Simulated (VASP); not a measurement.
Method: PBE GGA, VASP's PBE PAW potentials (set 64) (plane waves; VASP).

A VASP calculation is set up with these files.

### POSCAR
```
Mg2Si
1
    0.0000000000     6.4860860000     6.4860860000
    6.4860860000     0.0000000000     6.4860860000
    3.2430430000     3.2430430000     0.0000000000
Mg Si
8 4
Direct
  0.1250000000   0.1250000000   0.2500000000
  0.1250000000   0.6250000000   0.2500000000
  0.6250000000   0.1250000000   0.2500000000
  0.6250000000   0.6250000000   0.2500000000
  0.3750000000   0.3750000000   0.7500000000
  0.3750000000   0.8750000000   0.7500000000
  0.8750000000   0.3750000000   0.7500000000
  0.8750000000   0.8750000000   0.7500000000
  0.0000000000   0.0000000000   0.0000000000
  0.0000000000   0.5000000000   0.0000000000
  0.5000000000   0.0000000000   0.0000000000
  0.5000000000   0.5000000000   0.0000000000
```

INCAR:
```
ALGO=Normal
EDIFF=1E-6
ENCUT=300
GGA=PE
ISIF=2
ISMEAR=-1
LASPH=.True.
LCHARG=.False.
LREAL=.False.
LWAVE=.False.
NELM=100
PREC=Accurate
SIGMA=0.01
SYSTEM=Mg2Si
```

KPOINTS:
```
Automatic mesh
0
Gamma
1 1 1
0 0 0
```

POTCAR, in this order: Mg Si (PBE.64 set). Program: vasp_std.

Output

File OUTCAR:
```
 ion  position               nearest neighbor table
   1  0.125  0.125  0.250-   9 2.81   9 2.81  10 2.81  11 2.81   6 3.24   7 3.24   8 3.24   5 3.24
                             6 3.24   7 3.24
   2  0.125  0.625  0.250-  10 2.81   9 2.81  10 2.81  12 2.81   5 3.24   7 3.24   8 3.24   5 3.24
                             6 3.24   8 3.24
   3  0.625  0.125  0.250-  11 2.81   9 2.81  11 2.81  12 2.81   5 3.24   6 3.24   8 3.24   5 3.24
                             7 3.24   8 3.24
   4  0.625  0.625  0.250-  12 2.81  10 2.81  11 2.81  12 2.81   5 3.24   6 3.24   7 3.24   6 3.24
                             7 3.24   8 3.24
   5  0.375  0.375  0.750-  10 2.81  11 2.81  12 2.81  12 2.81   2 3.24   3 3.24   2 3.24   3 3.24
                             4 3.24   1 3.24
   6  0.375  0.875  0.750-   9 2.81  11 2.81  12 2.81  11 2.81   2 3.24   4 3.24   1 3.24   3 3.24
                             4 3.24   1 3.24
   7  0.875  0.375  0.750-   9 2.81  10 2.81  12 2.81  10 2.81   3 3.24   4 3.24   1 3.24   2 3.24
                             4 3.24   1 3.24
   8  0.875  0.875  0.750-   9 2.81  10 2.81  11 2.81   9 2.81   3 3.24   4 3.24   1 3.24   2 3.24
                             3 3.24   2 3.24
   9  0.000  0.000  0.000-   8 2.81   1 2.81   2 2.81   3 2.81   6 2.81   7 2.81   8 2.81   1 2.81
  LATTYP: Found a base centered orthorhombic cell.
 ALAT       =     9.1727107879
 B/A-ratio  =     1.4142135624
 C/A-ratio  =     0.5000000000
 Subroutine PRICEL returns following result:
  LATTYP: Found a face centered cubic cell.
 ALAT       =     6.4860860000
 Subroutine GETGRP returns: Found  8 space group operations
The static configuration has the point symmetry D_2h.
The dynamic configuration has the point symmetry D_2h.
 Subroutine INISYM returns: Found  8 space group operations
 Subroutine IBZKPT returns following result:
 Found      1 irreducible k-points:

 Following reciprocal coordinates:
            Coordinates               Weight
  0.000000  0.000000  0.000000      1.000000
   k-points           NKPTS =      1   k-points in BZ     NKDIM =      1   number of bands    NBANDS=     23
   number of dos      NEDOS =    301   number of ions     NIONS =     12
   total plane-waves  NPLWV =  81648
   dimension x,y,z NGX =    54 NGY =   54 NGZ =   28
   dimension x,y,z NGXF=   108 NGYF=  108 NGZF=   56
   ions per type =               8   4
   PREC   = accura    normal or accurate (medium, high low for compatibility)
   ISTART =      0    job   : 0-new  1-cont  2-samecut
   ICHARG =      2    charge: 1-file 2-atom 10-const
   ISPIN  =      1    spin polarized calculation?
   LNONCOLLINEAR =      F non collinear calculations
   LSORBIT =      F    spin-orbit coupling
   INIWAV =      1    electr: 0-lowe 1-rand  2-diag
   ENCUT  =  300.0 eV  22.05 Ry    4.70 a.u.  12.95 12.95  6.48*2*pi/ulx,y,z
   NELM   =    100;   NELMIN=  2; NELMDL= -5     # of ELM steps
   EDIFF  = 0.1E-05   stopping-criterion for ELM
   LREAL  =      F    real-space projection
   NLSPLINE    = F    spline interpolate recip. space projectors
   LMAXMIX     =    2 max onsite mixed and CHGCAR
   VOSKOWN=      0    Vosko Wilk Nusair interpolation
   EDIFFG = 0.1E-04   stopping-criterion for IOM
   NSW    =      0    number of steps for IOM
   NBLOCK =      1;   KBLOCK =      1    inner block; outer block
   IBRION =     -1    ionic relax: 0-MD 1-quasi-New 2-CG
   NFREE  =      0    steps in history (QN), initial steepest desc. (CG)
   ISIF   =      2    stress and relaxation
   ISYM   =      2    0-nonsym 1-usesym 2-fastsym
   TEIN   =    0.0    initial temperature
   TEBEG  =    0.0;   TEEND  =   0.0 temperature during run
   SMASS  =  -3.00    Nose mass-parameter (am)
   PSTRESS=    0.0 pullay stress
   NELECT =      32.0000    total number of electrons
   EFERMI =   0.00;   METHOD = LEGACY
   ISMEAR =    -1;   SIGMA  =   0.01  broadening in eV -4-tet -1-fermi 0-gaus
   IALGO  =     38    algorithm
   LDIAG  =      T    sub-space diagonalisation (order eigenvalues)
   IMIX   =      4    mixing-type and parameters
     AMIX     =   0.40;   BMIX     =  1.00
     AMIX_MAG =   1.60;   BMIX_MAG =  1.00
     AMIN     =   0.10
...
```

OSZICAR:
```
       N       E                     dE             d eps       ncg     rms          rms(c)
DAV:   1     0.520034040188E+02    0.52003E+02   -0.75188E+03    46   0.665E+02
DAV:   2    -0.205276520410E+02   -0.72531E+02   -0.63025E+02    60   0.108E+02
DAV:   3    -0.260850345533E+02   -0.55574E+01   -0.52692E+01    68   0.257E+01
DAV:   4    -0.261660719549E+02   -0.81037E-01   -0.81015E-01    46   0.383E+00
DAV:   5    -0.261684658603E+02   -0.23939E-02   -0.23936E-02    68   0.607E-01    0.941E+00
DAV:   6    -0.215182587352E+02    0.46502E+01   -0.87315E+00    46   0.974E+00    0.548E+00
DAV:   7    -0.214507155303E+02    0.67543E-01   -0.34261E+00    46   0.641E+00    0.392E+00
DAV:   8    -0.215256426803E+02   -0.74927E-01   -0.57022E+00    46   0.559E+00    0.381E+00
DAV:   9    -0.211703918929E+02    0.35525E+00   -0.43945E-01    60   0.266E+00    0.186E+00
DAV:  10    -0.211226734097E+02    0.47718E-01   -0.19571E-02    46   0.545E-01    0.165E+00
DAV:  11    -0.211169899164E+02    0.56835E-02   -0.10754E-03    60   0.133E-01    0.161E+00
DAV:  12    -0.210374643598E+02    0.79526E-01   -0.64933E-02    46   0.900E-01    0.932E-01
DAV:  13    -0.210201551099E+02    0.17309E-01   -0.14890E-02    60   0.408E-01    0.601E-01
DAV:  14    -0.210222527510E+02   -0.20976E-02   -0.64571E-04    53   0.106E-01    0.653E-01
DAV:  15    -0.210214278094E+02    0.82494E-03   -0.44404E-05    60   0.248E-02    0.632E-01
DAV:  16    -0.210201214318E+02    0.13064E-02   -0.63352E-02    46   0.617E-01    0.841E-01
DAV:  17    -0.210204472108E+02   -0.32578E-03   -0.11348E-03    60   0.146E-01    0.838E-01
DAV:  18    -0.210210760801E+02   -0.62887E-03   -0.33336E-05    60   0.254E-02    0.880E-01
DAV:  19    -0.210210681844E+02    0.78957E-05   -0.17273E-06    52   0.552E-03    0.879E-01
DAV:  20    -0.210211833720E+02   -0.11519E-03   -0.34225E-07    44   0.269E-03    0.887E-01
DAV:  21    -0.210257485588E+02   -0.45652E-02   -0.16269E-03    46   0.150E-01    0.109E+00
DAV:  22    -0.210247043084E+02    0.10443E-02   -0.35488E-04    46   0.913E-02    0.102E+00
DAV:  23    -0.210233329595E+02    0.13713E-02   -0.37650E-04    46   0.934E-02    0.937E-01
DAV:  24    -0.210211488483E+02    0.21841E-02   -0.37465E-04    53   0.867E-02    0.744E-01
DAV:  25    -0.210170836397E+02    0.40652E-02   -0.16568E-03    46   0.170E-01    0.290E-01
DAV:  26    -0.210165987385E+02    0.48490E-03   -0.20652E-04    60   0.589E-02    0.177E-01
DAV:  27    -0.210172802679E+02   -0.68153E-03   -0.70629E-04    46   0.599E-02    0.292E-01
DAV:  28    -0.210171565418E+02    0.12373E-03   -0.51239E-05    53   0.346E-02    0.269E-01
DAV:  29    -0.210166422364E+02    0.51431E-03   -0.15262E-04    46   0.318E-02    0.174E-01
DAV:  30    -0.210163708252E+02    0.27141E-03   -0.12166E-04    46   0.316E-02    0.934E-02
DAV:  31    -0.210162889185E+02    0.81907E-04   -0.46584E-05    46   0.211E-02    0.488E-02
DAV:  32    -0.210162633929E+02    0.25526E-04   -0.17046E-05    60   0.124E-02    0.188E-02
DAV:  33    -0.210162597445E+02    0.36484E-05   -0.32820E-06    30   0.572E-03    0.502E-03
DAV:  34    -0.210162595831E+02    0.16138E-06   -0.48832E-07    23   0.320E-03
   1 F= -.21016260E+02 E0= -.20997295E+02  d E =-.379297E-01
```

OUTCAR:
```
------------------------ aborting loop because EDIFF is reached ----------------------------------------
  FORCE on cell =-STRESS in cart. coord.  units (eV):
  Direction    XX          YY          ZZ          XY          YZ          ZX
  --------------------------------------------------------------------------------------
  Total        0.2474817      0.2474817     -4.7378899      1.5981196      0.0000000      0.0000000
  in kB        1.4531335      1.4531335    -27.8193795      9.3836491      0.0000000      0.0000000
  external PRESSURE =      -8.3043708 kB  Pullay stress =       0.0000000 kB
  volume of cell :      272.87
      direct lattice vectors                 reciprocal lattice vectors
     0.000000000  6.486086000  6.486086000    -0.077088093  0.077088093  0.077088093
     6.486086000  0.000000000  6.486086000     0.077088093 -0.077088093  0.077088093
     3.243043000  3.243043000  0.000000000     0.154176186  0.154176186 -0.154176186
  FREE ENERGIE OF THE ION-ELECTRON SYSTEM (eV)
  ---------------------------------------------------
  free  energy   TOTEN  =       -21.0162595831 eV

  energy  without entropy=      -20.9783298369  energy(sigma->0) =      -20.99729471
```
(Selected blocks of OUTCAR.)

The structure comes from a computed database's Mg2Si entry; how it stands against other phases isn't given here. The cell was not relaxed at this level. The k-mesh is coarse (spacing up to 1.68 per Å, 2π included), so the numbers may not be converged in it. The run is one of a series of settings (KPOINTS 1×1×1 Γ-centred mesh against the base run), some of them coarse on purpose.
